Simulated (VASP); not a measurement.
Output of a VASP run:

OUTCAR:
```
 ion  position               nearest neighbor table
   1  0.000  0.000  0.000-   2 2.99   2 2.99   2 2.99   2 2.99   2 2.99   2 2.99
   2  0.500  0.500  0.500-   1 2.99   1 2.99   1 2.99   1 2.99   1 2.99   1 2.99
  LATTYP: Found a face centered cubic cell.
 ALAT       =     5.9884293850
 Subroutine PRICEL returns:
 Original cell was already a primitive cell.
 Subroutine GETGRP returns: Found 48 space group operations
The static configuration has the point symmetry O_h .
The dynamic configuration has the point symmetry O_h .
 Subroutine INISYM returns: Found 48 space group operations
 Subroutine IBZKPT returns following result:
 Found     29 irreducible k-points:

 Following reciprocal coordinates:
            Coordinates               Weight
  0.000000  0.000000  0.000000      1.000000
  0.125000  0.000000  0.000000      8.000000
  0.250000  0.000000  0.000000      8.000000
  0.375000  0.000000  0.000000      8.000000
  0.500000  0.000000  0.000000      4.000000
  0.125000  0.125000  0.000000      6.000000
  0.250000  0.125000  0.000000     24.000000
  0.375000  0.125000  0.000000     24.000000
  0.500000  0.125000  0.000000     24.000000
 -0.375000  0.125000  0.000000     24.000000
 -0.250000  0.125000  0.000000     24.000000
 -0.125000  0.125000  0.000000     12.000000
  0.250000  0.250000  0.000000      6.000000
  0.375000  0.250000  0.000000     24.000000
  0.500000  0.250000  0.000000     24.000000
 -0.375000  0.250000  0.000000     24.000000
 -0.250000  0.250000  0.000000     12.000000
  0.375000  0.375000  0.000000      6.000000
  0.500000  0.375000  0.000000     24.000000
 -0.375000  0.375000  0.000000     12.000000
  0.500000  0.500000  0.000000      3.000000
  0.375000  0.250000  0.125000     24.000000
  0.500000  0.250000  0.125000     48.000000
 -0.375000  0.250000  0.125000     24.000000
  0.500000  0.375000  0.125000     24.000000
 -0.375000  0.375000  0.125000     48.000000
 -0.250000  0.375000  0.125000     24.000000
 -0.375000  0.500000  0.125000     12.000000
 -0.250000  0.500000  0.250000      6.000000
   k-points           NKPTS =     29   k-points in BZ     NKDIM =     29   number of bands    NBANDS=     12
   number of dos      NEDOS =    301   number of ions     NIONS =      2
   total plane-waves  NPLWV =  32768
   dimension x,y,z NGX =    32 NGY =   32 NGZ =   32
   dimension x,y,z NGXF=    64 NGYF=   64 NGZF=   64
   ions per type =               1   1
   PREC   = accura    normal or accurate (medium, high low for compatibility)
   ISTART =      0    job   : 0-new  1-cont  2-samecut
   ICHARG =      2    charge: 1-file 2-atom 10-const
   ISPIN  =      1    spin polarized calculation?
   LNONCOLLINEAR =      F non collinear calculations
   LSORBIT =      F    spin-orbit coupling
   INIWAV =      1    electr: 0-lowe 1-rand  2-diag
   ENCUT  =  500.0 eV  36.75 Ry    6.06 a.u.   7.72  7.72  7.72*2*pi/ulx,y,z
   NELM   =    100;   NELMIN=  2; NELMDL= -5     # of ELM steps
   EDIFF  = 0.1E-05   stopping-criterion for ELM
   LREAL  =      F    real-space projection
   NLSPLINE    = F    spline interpolate recip. space projectors
   LMAXMIX     =    4 max onsite mixed and CHGCAR
   VOSKOWN=      0    Vosko Wilk Nusair interpolation
   EDIFFG = -.2E-01   stopping-criterion for IOM
   NSW    =     40    number of steps for IOM
   NBLOCK =      1;   KBLOCK =     40    inner block; outer block
   IBRION =      2    ionic relax: 0-MD 1-quasi-New 2-CG
   NFREE  =      1    steps in history (QN), initial steepest desc. (CG)
   ISIF   =      3    stress and relaxation
   ISYM   =      2    0-nonsym 1-usesym 2-fastsym
   TEIN   =    0.0    initial temperature
   TEBEG  =    0.0;   TEEND  =   0.0 temperature during run
   SMASS  =  -3.00    Nose mass-parameter (am)
   PSTRESS=  200.0 pullay stress
   NELECT =      16.0000    total number of electrons
   EFERMI =   0.00;   METHOD = LEGACY
   ISMEAR =     0;   SIGMA  =   0.05  broadening in eV -4-tet -1-fermi 0-gaus
   IALGO  =     38    algorithm
...
```

**OSZICAR**
```
       N       E                     dE             d eps       ncg     rms          rms(c)
DAV:   1     0.679002492636E+02    0.67900E+02   -0.72554E+03   696   0.117E+03
DAV:   2    -0.431002811990E+01   -0.72210E+02   -0.67642E+02   856   0.209E+02
DAV:   3    -0.788489220846E+01   -0.35749E+01   -0.35486E+01   968   0.420E+01
DAV:   4    -0.803194799974E+01   -0.14706E+00   -0.14691E+00   996   0.766E+00
DAV:   5    -0.803469743455E+01   -0.27494E-02   -0.27493E-02   940   0.961E-01    0.300E+01
DAV:   6    -0.795635555087E+01    0.78342E-01   -0.79340E-02   832   0.208E+00    0.177E+01
DAV:   7    -0.793761661790E+01    0.18739E-01   -0.10058E-01   952   0.261E+00    0.625E-01
DAV:   8    -0.793634805732E+01    0.12686E-02   -0.85952E-03   816   0.566E-01    0.192E-01
DAV:   9    -0.793643078394E+01   -0.82727E-04   -0.47411E-04   932   0.159E-01    0.490E-02
DAV:  10    -0.793643900599E+01   -0.82220E-05   -0.34448E-05   912   0.408E-02    0.255E-02
DAV:  11    -0.793644376808E+01   -0.47621E-05   -0.39312E-06   864   0.183E-02    0.564E-03
DAV:  12    -0.793644381344E+01   -0.45364E-07   -0.36018E-07   516   0.553E-03
   1 F= -.12345395E+01 E0= -.12345395E+01  d E =-.123454E+01
```

OUTCAR:
```
------------------------ aborting loop because EDIFF is reached ----------------------------------------
  FORCE on cell =-STRESS in cart. coord.  units (eV):
  Direction    XX          YY          ZZ          XY          YZ          ZX
  --------------------------------------------------------------------------------------
  Total        6.6685919      6.6685919      6.6685919      0.0000000      0.0000000      0.0000000
  in kB      199.0058831    199.0058831    199.0058831      0.0000000      0.0000000      0.0000000
  external PRESSURE =      -0.9941169 kB  Pullay stress =     200.0000000 kB
  volume of cell :       53.69
      direct lattice vectors                 reciprocal lattice vectors
     0.000000000  2.994214692  2.994214692    -0.166988694  0.166988694  0.166988694
     2.994214692  0.000000000  2.994214692     0.166988694 -0.166988694  0.166988694
     2.994214692  2.994214692  0.000000000     0.166988694  0.166988694 -0.166988694
 POSITION                                       TOTAL-FORCE (eV/Angst)
 -----------------------------------------------------------------------------------
      0.00000      0.00000      0.00000        -0.000000      0.000000     -0.000000
      2.99421      2.99421      2.99421         0.000000     -0.000000      0.000000
 -----------------------------------------------------------------------------------
    total drift:                                0.000000     -0.000000     -0.000000
  FREE ENERGIE OF THE ION-ELECTRON SYSTEM (eV)
  ---------------------------------------------------
  free  energy   TOTEN  =        -7.9364438134 eV

  energy  without entropy=       -7.9364438134  energy(sigma->0) =       -7.93644381
  enthalpy is  TOTEN    =        -1.2345395412 eV   P V=        6.7019042722

 reached required accuracy - stopping structural energy minimisation
```
(Selected blocks of OUTCAR.)

### POSCAR
```
SrTe
1
   -0.0000000000     2.9942146925     2.9942146925
    2.9942146925     0.0000000000     2.9942146925
    2.9942146925     2.9942146925    -0.0000000000
Sr Te
1 1
Direct
  0.0000000000   0.0000000000   1.0000000000
  0.5000000000   0.5000000000   0.5000000000
```

Q: Reconstruct the remaining input files.

A: This is not unique; one that fits is the input of the run itself, PBEsol GGA, plane waves, VASP's PBE PAW potentials (set 64).

INCAR:
```
ALGO=Normal
EDIFF=1E-6
EDIFFG=-0.02
ENCUT=500
GGA=PS
IBRION=2
ISIF=3
ISMEAR=0
LASPH=.TRUE.
LCHARG=.FALSE.
LMAXMIX=4
LREAL=.FALSE.
LWAVE=.FALSE.
NELM=100
NSW=40
PREC=Accurate
PSTRESS=200
SIGMA=0.05
SYSTEM=SrTe
```

KPOINTS:
```
Automatic mesh
0
Gamma
8 8 8
0 0 0
```

POTCAR, in this order: Sr_sv Te (PBE.64 set). Program: vasp_std.

The structure was generated: SrTe was put into the rock salt type (Fm-3m), which need not be its known phase. It was relaxed first under an external pressure of 20 GPa.
